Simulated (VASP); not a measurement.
# ZnCd5O6 (P1) in VASP: a series of runs

ZnCd5O6 is run at these levels: PBEsol; tasks: single point.

Everything below comes from runs of VASP 6.6.1. Logs are shortened: lines on timing, memory, paths and dates and some standing lists are left out, and cuts for length are marked.

### 1 The cell of the first run

The typed cell holds 96 atoms: a = 10.636 Å, b = 12.365 Å, c = 11.124 Å, α = 90.00°, β = 90.00°, γ = 90.00°.

### 2 Single point, PBEsol

Input file INCAR:

```
SYSTEM = ZnCd5O6
PREC = Accurate
ENCUT = 700
EDIFF = 1E-6
ISMEAR = -1
SIGMA = 0.05
LREAL = Auto
LASPH = .TRUE.
NELM = 120
ALGO = Normal
ISIF = 2
LWAVE = .FALSE.
LCHARG = .FALSE.
GGA = PS
ISYM = -1
NBANDS = 486
GGA_COMPAT = .FALSE.
KPAR = 1
```

Input file KPOINTS:

```
explicit points
1
Reciprocal
  0.25000000   0.25000000   0.25000000 1
```

Input file POSCAR:

```
ZnCd5O6
1.0
   10.6356449653      0.0000000000      0.0000000000
    0.0000000000     12.3654812607      0.0000000000
    0.0000000000      0.0000000000     11.1235193590
Cd Zn O
40 8 48
Direct
    0.1665050000      0.0771280000      0.2543980000
    0.1648310000      0.0781160000      0.7375680000
    0.9993430000      0.3392780000      0.2466810000
    0.0010580000      0.3429760000      0.7458080000
    0.5017440000      0.0853010000      0.2435090000
    0.5011920000      0.0816240000      0.7481880000
    0.3316640000      0.3377010000      0.2449830000
    0.3313370000      0.3391400000      0.7461850000
    0.0033060000      0.8214830000      0.2459410000
    0.0020300000      0.8222880000      0.7475790000
    0.8321810000      0.0853840000      0.2424150000
    0.8346410000      0.0828120000      0.7497540000
    0.6691220000      0.3393400000      0.7439390000
    0.4977840000      0.5856420000      0.2472600000
    0.4985360000      0.5880290000      0.7457270000
    0.3302030000      0.8239230000      0.2455180000
    0.3289400000      0.8260620000      0.7487690000
    0.8361360000      0.5837140000      0.2451150000
    0.6671180000      0.8275070000      0.2568740000
    0.6697180000      0.8272250000      0.7376360000
    0.0008140000      0.1672600000      0.4953370000
    0.0043640000      0.1688010000      0.9964730000
    0.3316720000      0.1657930000      0.4961580000
    0.3285790000      0.1669790000      0.9950450000
    0.1666630000      0.4272480000      0.4985190000
    0.1665640000      0.4309040000      0.9952650000
    0.0021130000      0.6655450000      0.5005680000
    0.6669280000      0.1708030000      0.4932010000
    0.6661060000      0.1725130000      0.9995030000
    0.5023820000      0.4231920000      0.4888900000
    0.4988440000      0.4224910000      0.0038680000
    0.3290480000      0.6670410000      0.4956130000
    0.1654980000      0.9082490000      0.9934180000
    0.8301350000      0.4258800000      0.4972170000
    0.8333730000      0.4248750000      0.9978710000
    0.6683510000      0.6630040000      0.9874830000
    0.4963220000      0.9119370000      0.4946880000
    0.4982820000      0.9105350000      0.9981570000
    0.8384910000      0.9127210000      0.4936120000
    0.8348910000      0.9111520000      0.9988370000
    0.1653940000      0.5852720000      0.2384720000
    0.1632300000      0.5871670000      0.7551820000
    0.6678320000      0.3359300000      0.2494810000
    0.8399130000      0.5858080000      0.7495840000
    0.0047450000      0.6629140000      0.9935760000
    0.3259070000      0.6636830000      0.9979380000
    0.1660710000      0.9128740000      0.4989100000
    0.6702510000      0.6642420000      0.5057980000
    0.0043940000      0.1700940000      0.1947430000
    0.9996350000      0.1742000000      0.6934810000
    0.3294760000      0.1685770000      0.1934350000
    0.3332990000      0.1700110000      0.6942430000
    0.1660880000      0.4315990000      0.1935000000
    0.1676090000      0.4368850000      0.6970630000
    0.0110920000      0.6550690000      0.1736200000
    0.0021420000      0.6506500000      0.6973190000
    0.6667740000      0.1832690000      0.1981340000
    0.6679550000      0.1702060000      0.6913400000
    0.5130510000      0.4133080000      0.2021140000
    0.5000210000      0.4211910000      0.6860570000
    0.3207970000      0.6559490000      0.1781050000
    0.3164000000      0.6571640000      0.6920090000
    0.1658900000      0.9133460000      0.1886920000
    0.1645970000      0.9105000000      0.6777220000
    0.8199350000      0.4129290000      0.1955300000
    0.8340620000      0.4347340000      0.6952690000
    0.6671170000      0.6650560000      0.1836370000
    0.6827110000      0.6553260000      0.6862960000
    0.4998250000      0.9137530000      0.1972370000
    0.4970670000      0.9124610000      0.6932550000
    0.8348630000      0.9134760000      0.1978030000
    0.8393970000      0.9154960000      0.6918050000
    0.1657490000      0.0672590000      0.4531000000
    0.1655690000      0.0753670000      0.9355590000
    0.9993850000      0.3374620000      0.4454350000
    0.0017900000      0.3377470000      0.9441970000
    0.5005980000      0.0803970000      0.4414970000
    0.5000460000      0.0806790000      0.9468080000
    0.3311800000      0.3352760000      0.4434610000
    0.3311790000      0.3368680000      0.9449160000
    0.1649420000      0.5879930000      0.4159490000
    0.1663230000      0.5997110000      0.9338540000
    0.0152910000      0.8346850000      0.4438820000
    0.9984010000      0.8156230000      0.9455110000
    0.8330370000      0.0807470000      0.4401870000
    0.8333590000      0.0814420000      0.9483430000
    0.6690810000      0.3367710000      0.4277960000
    0.6656540000      0.3397150000      0.9402330000
    0.5124560000      0.5972110000      0.4469660000
    0.4831640000      0.5913300000      0.9449520000
    0.3183510000      0.8372400000      0.4434060000
    0.3334500000      0.8157090000      0.9467220000
    0.8231610000      0.5958050000      0.4416740000
    0.8494720000      0.5917440000      0.9297260000
    0.6674130000      0.8179560000      0.4561790000
    0.6668350000      0.8313070000      0.9348070000
```

Potentials or basis: VASP PAW PBE potentials, release 64 (Cd, Zn, O).

The run is started by

```console
$ cat potpaw_PBE.64/Cd/POTCAR potpaw_PBE.64/Zn/POTCAR potpaw_PBE.64/O/POTCAR > POTCAR
$ mpirun -np 4 vasp_std > vasp.out
```

OUTCAR:

```text
SYSTEM = ZnCd5O6
   PREC = Accurate
   ENCUT = 700
   EDIFF = 1E-6
   ISMEAR = -1
   LREAL = Auto
   LASPH = .TRUE.
   NELM = 120
   ISIF = 2
   GGA = PS
   ISYM = -1

 ion  position               nearest neighbor table
   1  0.167  0.077  0.254-  63 2.15  49 2.18  51 2.18  73 2.21  23 3.39  47 3.39  21 3.40  22 3.53
                            24 3.54  11 3.56   5 3.57  33 3.58  16 3.58   9 3.61   7 3.67   3 3.70
   2  0.165  0.078  0.738-  52 2.18  64 2.18  50 2.18  74 2.20  47 3.35  21 3.39  23 3.40  12 3.51
                            24 3.53  22 3.53  33 3.54  17 3.57   6 3.58  10 3.61   8 3.68   4 3.71
   3  0.999  0.339  0.247-  49 2.17  65 2.19  53 2.19  75 2.21  35 3.45  18 3.49  34 3.49  21 3.49
                            22 3.49  25 3.49  26 3.50   7 3.53  11 3.61   1 3.70
   4  0.001  0.343  0.746-  50 2.17  66 2.18  54 2.19  76 2.21  25 3.43  26 3.46  34 3.46  35 3.47
                             8 3.51  22 3.52  13 3.53  21 3.53  12 3.67   2 3.71
   5  0.502  0.085  0.244-  51 2.17  69 2.18  57 2.19  77 2.20  29 3.40  28 3.45  24 3.47  38 3.48
                            23 3.49  11 3.51  37 3.52   1 3.57   7 3.61  19 3.64  16 3.71
   6  0.501  0.082  0.748-  52 2.18  58 2.18  70 2.18  78 2.21  24 3.47  29 3.49  23 3.49  38 3.49
                            37 3.52  28 3.52  12 3.55   2 3.58  20 3.62  17 3.65  13 3.65   8 3.66
   7  0.332  0.338  0.245-  51 2.17  53 2.19  59 2.20  79 2.21  31 3.38  30 3.43  26 3.48  24 3.49
                            25 3.50  23 3.51   3 3.53  14 3.54   5 3.61   1 3.67
   8  0.331  0.339  0.746-  60 2.17  52 2.17  54 2.19  80 2.21  25 3.44  26 3.47  24 3.49  23 3.51
                             4 3.51  31 3.53  30 3.55  15 3.55  13 3.59   6 3.66   2 3.68
   9  0.003  0.821  0.246-  63 2.16  71 2.19  55 2.21  83 2.21  41 3.39  27 3.43  18 3.44  39 3.45
                            40 3.46  33 3.47  16 3.48  19 3.58   1 3.61  11 3.74
  10  0.002  0.822  0.748-  72 2.17  64 2.19  56 2.19  84 2.20  27 3.36  45 3.37  42 3.38  44 3.39
                            33 3.41  17 3.48  40 3.49  39 3.50  20 3.54   2 3.61  12 3.68
  11  0.832  0.085  0.242-  49 2.18  71 2.18  57 2.19  85 2.20  29 3.40  22 3.45  40 3.46  28 3.46
                            21 3.49   5 3.51  39 3.52   1 3.56   3 3.61  19 3.64   9 3.74
  12  0.835  0.083  0.750-  72 2.17  58 2.18  50 2.18  86 2.21  22 3.45  29 3.49  40 3.49  21 3.50
                             2 3.51  28 3.54  39 3.54   6 3.55  20 3.62  13 3.63   4 3.67  10 3.68
  13  0.669  0.339  0.744-  60 2.16  58 2.17  66 2.18  88 2.18  34 3.41  28 3.48  35 3.49  30 3.50
                            29 3.51   4 3.53  31 3.56  15 3.57   8 3.59  12 3.63   6 3.65
  14  0.498  0.586  0.247-  67 2.17  59 2.20  61 2.21  89 2.23  30 3.36  31 3.38  16 3.44  32 3.44
                            19 3.49   7 3.54  36 3.54  18 3.60
  15  0.499  0.588  0.746-  60 2.17  62 2.20  90 2.22  68 2.23  48 3.37  36 3.37  17 3.45  32 3.46
                            20 3.47  30 3.51  31 3.53   8 3.55  13 3.57
  16  0.330  0.824  0.246-  63 2.16  69 2.19  61 2.21  91 2.21  32 3.39  46 3.39  14 3.44  38 3.45
                            37 3.46  33 3.47   9 3.48   1 3.58  19 3.59   5 3.71
  17  0.329  0.826  0.749-  70 2.17  64 2.18  62 2.19  92 2.21  33 3.39  32 3.43  15 3.45  38 3.47
                            10 3.48  37 3.50   2 3.57  20 3.63   6 3.65
  18  0.836  0.584  0.245-  67 2.17  65 2.19  93 2.20  55 2.21  35 3.38  34 3.42   9 3.44   3 3.49
                            27 3.49  19 3.51  36 3.52  14 3.60
  19  0.667  0.828  0.257-  67 2.17  69 2.18  71 2.18  95 2.22  39 3.37  37 3.37  14 3.49  18 3.51
                            40 3.53  38 3.54   9 3.58  16 3.59  36 3.62  11 3.64   5 3.64
  20  0.670  0.827  0.738-  72 2.17  70 2.17  96 2.19  68 2.21  48 3.27  39 3.42  37 3.44  36 3.44
                            15 3.47  10 3.54  40 3.55  38 3.58  12 3.62   6 3.62  17 3.63
  21  0.001  0.167  0.495-  85 2.17  75 2.18  73 2.20  50 2.21   2 3.39   1 3.40  11 3.49   3 3.49
[... 10 lines left out ...]
[... 34 lines left out ...]
  45  0.005  0.663  0.994-  84 1.96  82 2.00  94 2.00  55 2.01  26 3.35  10 3.37
  46  0.326  0.664  0.998-  92 1.97  90 1.99  82 2.00  61 2.01  26 3.34  16 3.39
  47  0.166  0.913  0.499-  91 1.97  83 1.97  73 1.98  64 1.99   2 3.35   1 3.39
[... 308 lines left out ...]
   ISMEAR =    -1;   SIGMA  =   0.05  broadening in eV -4-tet -1-fermi 0-gaus
   EFERMI_NEDOS =   21; number of points for ismear=-14 and -15
   IALGO  =     38    algorithm
   IMIX   =      4    mixing-type and parameters
     AMIX     =   0.40;   BMIX     =  1.00
     AMIX_MAG =   1.60;   BMIX_MAG =  1.00
  volume/ion in A,a.u.               =      15.24       102.84
  Fermi-wavevector in a.u.,A,eV,Ry     =   1.373537  2.595609 25.668807  1.886604
  Thomas-Fermi vector in A             =   2.499045
   LORBIT       =      0    0 simple, 1 ext, 2 COOP (PROOUT), +10 PAW based schemes
   GGA     = PS    functional components
   LHFCALC =     F    Hartree Fock is set to
   AEXX    =    0.0000 exact exchange contribution
   IVDW    =     0    specifies the selected vdW correction
   LEPSILON=     F    determine dielectric tensor
   LRPA    =     F    only Hartree local field effects (RPA)
 non-spin polarized calculation
  energy-cutoff  :      700.00
  volume of cell :     1462.91
 maximum number of plane-waves:     61535
 NGX is ok and might be reduce to    96
   NGX = 45   NGY = 53   NGZ = 47

 number of electron     864.0000039 magnetization

 Free energy of the ion-electron system (eV)
  ---------------------------------------------------
  ext. energy  EPLUGINS =         0.00000000
  ---------------------------------------------------
  free energy    TOTEN  =      -412.69995675 eV

  energy without entropy =     -412.69977649  energy(sigma->0) =     -412.69986662

 E-fermi :   0.9015     XC(G=0): -10.6564

 val. band max:        0.4220368394   @ k =   0.2500   0.2500   0.2500
 cond. band min:       1.3706589117   @ k =   0.2500   0.2500   0.2500
 fundamental gap:      0.9486220722
 Fermi energy:         0.9015499408

 k-point     1 :       0.2500    0.2500    0.2500
  band No.  band energies     occupation
      1     -16.6907      2.00000
      2     -16.5733      2.00000
      3     -16.5030      2.00000
      4     -16.4797      2.00000
      5     -16.4554      2.00000
      6     -16.4228      2.00000
[... 436 lines left out ...]
    443       3.9970      0.00000
    444       4.1180      0.00000
 [bands above 444 left out]

------------------------ aborting loop because EDIFF is reached ----------------------------------------

  FORCE on cell =-STRESS in cart. coord.  units (eV):
  Direction    XX          YY          ZZ          XY          YZ          ZX
  --------------------------------------------------------------------------------------
  -------------------------------------------------------------------------------------
  Total       10.9947407     11.6129606     10.1273518     -0.5596327     -0.3710135     -0.8526411
  in kB       12.0414422     12.7185167     11.0914777     -0.6129098     -0.4063341     -0.9338127
  external PRESSURE =      11.9504788 kB  Pullay stress =       0.0000000 kB

 VOLUME and BASIS-vectors are now :
 -----------------------------------------------------------------------------
  energy-cutoff  :      700.00
  volume of cell :     1462.91
      direct lattice vectors                 reciprocal lattice vectors
    10.635644965  0.000000000  0.000000000     0.094023447  0.000000000  0.000000000
     0.000000000 12.365481261  0.000000000     0.000000000  0.080870286  0.000000000
     0.000000000  0.000000000 11.123519359     0.000000000  0.000000000  0.089899605

 POSITION                                       TOTAL-FORCE (eV/Angst)
 -----------------------------------------------------------------------------------
      1.77089      0.95372      2.82980         0.000801      0.001641      0.010999
      1.75308      0.96594      8.20435        -0.001992     -0.010051     -0.008331
     10.62866      4.19534      2.74396         0.004961      0.010575     -0.010456
      0.01125      4.24106      8.29601         0.002389      0.000551     -0.009026
      5.33637      1.05479      2.70868         0.008979     -0.001469     -0.015495
      5.33050      1.00932      8.32248         0.001873     -0.005535     -0.001947
[... 88 lines left out ...]
      7.09837     10.11442      5.07432        -0.001186     -0.035327      0.022999
      7.09222     10.27951     10.39834        -0.001100      0.006193     -0.010847
 -----------------------------------------------------------------------------------
    total drift:                                0.019610     -0.018240     -0.055960

  FREE ENERGIE OF THE ION-ELECTRON SYSTEM (eV)
  ---------------------------------------------------
  free  energy   TOTEN  =      -412.6999567508 eV

  energy  without entropy=     -412.6997764917  energy(sigma->0) =     -412.69986662
```

It took 14 min on 4 MPI ranks of Intel Xeon Platinum 8488C (Sapphire Rapids), shared host; peak memory 0.82 GiB.

Results:

- Free energy: -412.7000 eV
- Pressure: 1.2 GPa
- Largest force: 0.057 eV/Å
- Band gap on the k mesh: 0.95 eV

Forces in eV/Å, atoms in the order of the input:
```
Cd   0.001  0.002  0.011
Cd  -0.002 -0.010 -0.008
Cd   0.005  0.011 -0.010
Cd   0.002  0.001 -0.009
Cd   0.009 -0.001 -0.015
Cd   0.002 -0.006 -0.002
Cd   0.001  0.010 -0.016
Cd  -0.005  0.001 -0.001
Cd  -0.014 -0.026 -0.001
Cd   0.005 -0.008  0.002
Cd  -0.007 -0.002 -0.019
Cd   0.001 -0.002  0.003
Cd   0.007 -0.003 -0.010
Cd  -0.021  0.007  0.004
Cd   0.013  0.029  0.000
Cd   0.014 -0.026 -0.005
Cd  -0.001  0.002  0.007
Cd   0.021  0.005 -0.005
Cd   0.000  0.001  0.010
Cd  -0.004 -0.012 -0.011
Cd   0.009  0.004 -0.012
Cd   0.004  0.003 -0.005
Cd  -0.006  0.004 -0.013
Cd  -0.003  0.006 -0.005
Cd   0.000  0.012  0.012
Cd   0.001  0.014 -0.007
Cd   0.002 -0.004  0.007
Cd  -0.001  0.012  0.005
Cd   0.001  0.001 -0.001
Cd  -0.001  0.007 -0.012
Cd   0.000  0.012  0.007
Cd   0.006 -0.009 -0.001
Cd   0.000  0.002 -0.017
Cd  -0.001  0.003  0.004
Cd   0.000  0.018  0.002
Cd   0.003 -0.030 -0.018
Cd   0.005 -0.007 -0.012
Cd  -0.010  0.000  0.001
Cd  -0.005 -0.007 -0.017
Cd   0.009  0.002  0.003
Zn   0.002  0.009 -0.001
Zn  -0.003  0.004  0.002
Zn  -0.001 -0.004 -0.006
Zn  -0.008  0.008  0.002
Zn  -0.002 -0.012  0.000
Zn   0.000 -0.008  0.001
Zn   0.000  0.007 -0.002
Zn  -0.002 -0.009  0.003
O    0.006  0.005  0.003
O   -0.002  0.009  0.005
O   -0.004  0.004  0.003
O    0.001  0.009  0.008
O    0.001  0.039  0.021
O    0.006  0.049  0.012
O    0.027 -0.023 -0.031
O    0.001 -0.044  0.032
O   -0.001  0.042  0.023
O   -0.004  0.005  0.001
O    0.039 -0.028  0.026
O   -0.001 -0.004 -0.003
O   -0.031 -0.023 -0.021
O   -0.039 -0.033  0.018
O   -0.001  0.006  0.007
O    0.000  0.007 -0.042
O   -0.041 -0.028  0.016
O   -0.003  0.043  0.010
O    0.000  0.001 -0.008
O    0.033 -0.032 -0.017
O   -0.001  0.001  0.007
O   -0.002  0.004  0.008
O    0.001  0.002  0.008
O    0.004  0.009  0.001
O    0.001 -0.045  0.025
O   -0.003 -0.007 -0.008
O   -0.002 -0.003  0.007
O    0.000 -0.009  0.002
O    0.003 -0.008  0.007
O    0.003 -0.012  0.006
O    0.001 -0.005  0.007
O   -0.001 -0.007  0.002
O    0.001  0.001 -0.057
O    0.001  0.042 -0.013
O    0.042  0.023  0.015
O   -0.007 -0.042  0.016
O   -0.005 -0.010  0.007
O   -0.003 -0.010  0.010
O    0.001 -0.003 -0.041
O    0.001 -0.006  0.004
O    0.032  0.031  0.017
O   -0.039  0.027  0.019
O   -0.039  0.030  0.016
O    0.005 -0.041  0.016
O   -0.039  0.033  0.018
O    0.035  0.026 -0.020
O   -0.001 -0.035  0.023
O   -0.001  0.006 -0.011
```

Levels at points of the mesh, in eV from the valence-band top:
| k point | band 429 | band 430 | band 431 | band 432 | band 433 | band 434 | band 435 | band 436 |
| --- | --- | --- | --- | --- | --- | --- | --- | --- |
| (0.25, 0.25, 0.25) | -0.23 | -0.18 | -0.09 | 0.00 | 0.95 | 1.85 | 2.03 | 2.09 |

Caveat: the PAW data sets were made with another functional, which shifts forces and pressure a little; a shifted mesh leaves out Γ, where band edges can lie. A k mesh can miss the band edges.

[end of part 1 of 2]
